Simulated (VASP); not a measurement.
# Ga2PN: relaxation of cell and atoms with PBE

Crystal: Ga2PN.

```
CELL_PARAMETERS angstrom
3.37431 0.00000 0.00000
0.00000 3.49492 0.00000
0.00000 0.00000 5.91549
ATOMIC_POSITIONS crystal
Ga 0.00000 0.50000 0.24526
Ga 0.00000 0.50000 0.75474
P 0.50000 0.50000 0.50000
N 0.00000 0.00000 0.00000
```

The cell was built by a generator and needn't be a form met in nature.

```yaml
Program: VASP 6.6.1
Task: relaxation of cell and atoms
Functional: PBE
Potentials_or_basis: VASP PAW PBE potentials, release 64 (Ga_d, P, N)
Cutoff: 520 eV
k_mesh: 5 × 4 × 3
Occupations: gaussian, width 0.15 eV
Spin: no spin polarisation
Further_INCAR_settings: PREC = Normal; ALGO = Fast; EDIFF = 0.0001; IBRION = 2; EDIFFG = -0.08; NSW = 24; ISIF = 3
```

* Relaxed volume: 16.03 Å³/atom
* Relaxed cell: a = 3.662 Å, b = 2.962 Å, c = 5.912 Å, α = 90.00°, β = 90.00°, γ = 90.00°
* Space group after relaxing (to 0.05 Å): Pmmm (No. 47)
* Energy gained by relaxing: 499.5 meV/atom
* Ionic steps: 12
* Pressure after relaxing: -0.4 GPa
* Largest force after relaxing: 0.007 eV/Å
* Band gap on the k mesh: none (metal or under the smearing width)

Forces in eV/Å, atoms in the order of the input:
```
Ga   0.000  0.000 -0.007
Ga   0.000  0.000  0.007
P    0.000  0.000  0.000
N    0.000  0.000  0.000
```

Stress tensor (GPa, compression positive):
```
-0.09  0.00  0.00
 0.00 -0.39  0.00
 0.00  0.00 -0.70
```

Step by step:
| step | energy change (eV) | largest force (eV/Å) | pressure (GPa) | volume (Å³) |
| --- | --- | --- | --- | --- |
| 1 | 0.0000 | 3.2063 | -0.79 | 69.76 |
| 2 | -1.8847 | 0.6682 | -4.78 | 68.04 |
| 3 | -1.8866 | 0.7627 | -4.70 | 68.00 |
| 4 | -1.9726 | 0.5844 | 1.11 | 63.10 |
| 5 | -1.9818 | 0.6894 | 1.39 | 64.09 |
| 6 | -1.9810 | 0.6926 | -1.53 | 64.54 |
| 7 | -1.9819 | 0.5995 | 0.83 | 64.24 |
| 8 | -1.9817 | 0.6756 | -0.19 | 64.36 |
| 9 | -1.9919 | 0.4493 | -2.07 | 63.98 |
| 10 | -1.9979 | 0.0587 | -0.57 | 64.13 |
| 11 | -1.9978 | 0.0777 | -0.74 | 64.11 |
| 12 | -1.9979 | 0.0068 | -0.39 | 64.12 |

Final structure:
```cif
data_structure
_symmetry_space_group_name_H-M 'P 1'
_symmetry_Int_Tables_number 1
_cell_length_a 3.6616
_cell_length_b 2.9619
_cell_length_c 5.9117
_cell_angle_alpha 90.000
_cell_angle_beta 90.000
_cell_angle_gamma 90.000
_cell_volume 64.12
loop_
_atom_site_label
_atom_site_type_symbol
_atom_site_fract_x
_atom_site_fract_y
_atom_site_fract_z
_atom_site_occupancy
Ga1 Ga 0.00000 0.50000 0.22535 1
Ga2 Ga 0.00000 0.50000 0.77465 1
P1 P 0.50000 0.50000 0.50000 1
N1 N 0.00000 0.00000 0.00000 1
```

Levels at points of the mesh, in eV from the Fermi level:
| k point | band 16 | band 17 | band 18 | band 19 | band 20 | band 21 |
| --- | --- | --- | --- | --- | --- | --- |
| (0.00, 0.00, 0.00) | -2.12 | -0.83 | -0.76 | 1.67 | 2.86 | 3.32 |
| (0.00, 0.50, 0.00) | -4.39 | -0.97 | -0.86 | 2.77 | 4.19 | 4.48 |

It took 36 s on 2 MPI ranks on Intel(R) Xeon(R) Platinum 8375C CPU @ 2.90GHz (Ice Lake), with other jobs on the host, peak memory 0.16 GiB a rank.

Caveat: the k mesh is coarse (spacing up to 0.45 Å⁻¹), so the values aren't converged; the relaxation stopped at a loose force limit of 0.08 eV/Å, so its end isn't a converged minimum.
